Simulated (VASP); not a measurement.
Level of theory: optB88-vdW, VASP's PBE PAW potentials (set 64) (plane waves; VASP 6.6.1).

VASP ran on this input.

INCAR:
```
SYSTEM = Yb
PREC = Accurate
ENCUT = 520
EDIFF = 1E-7
NELM = 100
ALGO = Normal
LREAL = .FALSE.
LASPH = .TRUE.
ISMEAR = -5
GGA = BO
PARAM1 = 0.1833333333
PARAM2 = 0.22
LUSE_VDW = .TRUE.
AGGAC = 0.0
LMAXMIX = 6
LWAVE = .FALSE.
LCHARG = .TRUE.
LORBIT = 11
NEDOS = 601
ISIF = 2
```

### KPOINTS
```
Automatic mesh
0
Gamma
10 10 10
0 0 0
```

**POSCAR**
```
Yb
3.7546270
  0.0000000000   0.7071068100   0.7071068100
  0.7071068100   0.0000000000   0.7071068100
  0.7071068100   0.7071068100   0.0000000000
Yb
1
direct
  0.0000000000   0.0000000000   0.0000000000
```

POTCAR, in this order: Yb_2 (PBE.64 set). Program: vasp_std.

The resulting files:

**OSZICAR**
```
       N       E                     dE             d eps       ncg     rms          rms(c)
DAV:   1     0.510519928483E+01    0.51052E+01   -0.44039E+03   792   0.872E+02
DAV:   2     0.108365421695E+01   -0.40215E+01   -0.39976E+01   976   0.487E+01
DAV:   3     0.106052150094E+01   -0.23133E-01   -0.24401E-01  1056   0.417E+00
DAV:   4     0.106048097285E+01   -0.40528E-04   -0.40528E-04  1032   0.139E-01
DAV:   5     0.106048091462E+01   -0.58238E-07   -0.58238E-07  1008   0.395E-03    0.798E+00
DAV:   6     0.104919784070E+01   -0.11283E-01   -0.15996E-03   944   0.272E-01    0.478E+00
DAV:   7     0.104240845506E+01   -0.67894E-02   -0.40906E-03   912   0.455E-01    0.611E-02
DAV:   8     0.104224138969E+01   -0.16707E-03   -0.18886E-04   768   0.872E-02    0.148E-02
DAV:   9     0.104222379387E+01   -0.17596E-04   -0.26006E-05   856   0.301E-02    0.406E-03
DAV:  10     0.104222399786E+01    0.20399E-06   -0.25738E-06   896   0.125E-02    0.915E-04
DAV:  11     0.104222395386E+01   -0.43995E-07   -0.38240E-08   784   0.198E-03
   1 F= 0.10422240E+01 E0= 0.10422240E+01  d E =0.000000E+00
```

OUTCAR:
```
------------------------ aborting loop because EDIFF is reached ----------------------------------------
  FORCE on cell =-STRESS in cart. coord.  units (eV):
  Direction    XX          YY          ZZ          XY          YZ          ZX
  --------------------------------------------------------------------------------------
  Total       -0.0133631     -0.0133631     -0.0133631      0.0000000      0.0000000      0.0000000
  in kB       -0.5720474     -0.5720474     -0.5720474      0.0000000      0.0000000      0.0000000
  external PRESSURE =      -0.5720474 kB  Pullay stress =       0.0000000 kB
  volume of cell :       37.43
      direct lattice vectors                 reciprocal lattice vectors
     0.000000000  2.654922321  2.654922321    -0.188329427  0.188329427  0.188329427
     2.654922321  0.000000000  2.654922321     0.188329427 -0.188329427  0.188329427
     2.654922321  2.654922321  0.000000000     0.188329427  0.188329427 -0.188329427
 POSITION                                       TOTAL-FORCE (eV/Angst)
 -----------------------------------------------------------------------------------
      0.00000      0.00000      0.00000        -0.000000     -0.000000      0.000000
 -----------------------------------------------------------------------------------
    total drift:                               -0.000000     -0.000000     -0.000000
  FREE ENERGIE OF THE ION-ELECTRON SYSTEM (eV)
  ---------------------------------------------------
  free  energy   TOTEN  =         1.0422239539 eV

  energy  without entropy=        1.0422239539  energy(sigma->0) =        1.04222395

 total charge

# of ion       s       p       d       tot
------------------------------------------
    1        0.507   6.268   0.337   7.113
```
(Selected blocks of OUTCAR.)

The 4f electrons are frozen in the core of the lanthanide potential, so the 4f levels are missing from the bands. In divalent Yb metal the 4f shell is full and carries no moment.

The crystal is elemental Yb in the fcc structure. It was relaxed first, which changed the volume by -9 %.
